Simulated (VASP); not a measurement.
Input:

```xyz
6
Lattice="2.2668 0.0000 0.0000 -1.1334 1.9631 0.0000 0.0000 0.0000 25.5798" Properties=species:S:1:pos:R:3 pbc="T T T"
Be     1.1334     0.6544    10.1216
Be     0.0000     1.3088     8.3427
Be     1.1334     0.6544    13.6793
Be     0.0000     1.3088    11.9004
Be     1.1334     0.6544    17.2370
Be     0.0000     1.3088    15.4582
```

Level of theory: PBE GGA, VASP's PBE PAW potentials (set 64) (plane waves; VASP 6.6.1). Numerical set-up: PREC = Normal, EDIFF = 1E-5, 400 eV cut-off, 14×14×1 Γ-centred mesh, first-order Methfessel-Paxton smearing of 0.10 eV, potentials Be.

Problem. The ions are relaxed. What does this cell relax into?

Solution. 
```xyz
6
Lattice="2.2668 0.0000 0.0000 -1.1334 1.9631 0.0000 0.0000 0.0000 25.5798" Properties=species:S:1:pos:R:3 pbc="T T T"
Be     1.1334     0.6544    10.0723
Be     0.0000     1.3088     8.2032
Be     1.1334     0.6544    13.6972
Be     0.0000     1.3088    11.8826
Be     1.1334     0.6544    17.3766
Be     0.0000     1.3088    15.5075
```

Problem. How much energy does the relaxation gain?

Solution. The energy (σ→0) changes by -4.5 meV/atom, in 8 ionic steps.

```csv
step,E(σ→0) (eV),max force (eV/Å),pressure (GPa),volume (Å³)
1,-21.6039,0.197,-0.94,113.83
2,-21.6073,0.162,-1.03,113.83
3,-21.6129,0.134,-1.28,113.83
4,-21.6133,0.175,-1.36,113.83
5,-21.6167,0.148,-1.47,113.83
6,-21.6221,0.150,-1.77,113.83
7,-21.6261,0.095,-1.91,113.83
8,-21.6308,0.026,-2.23,113.83
```

The cell is a thin slab with vacuum, built from Be (hcp): (001) face.
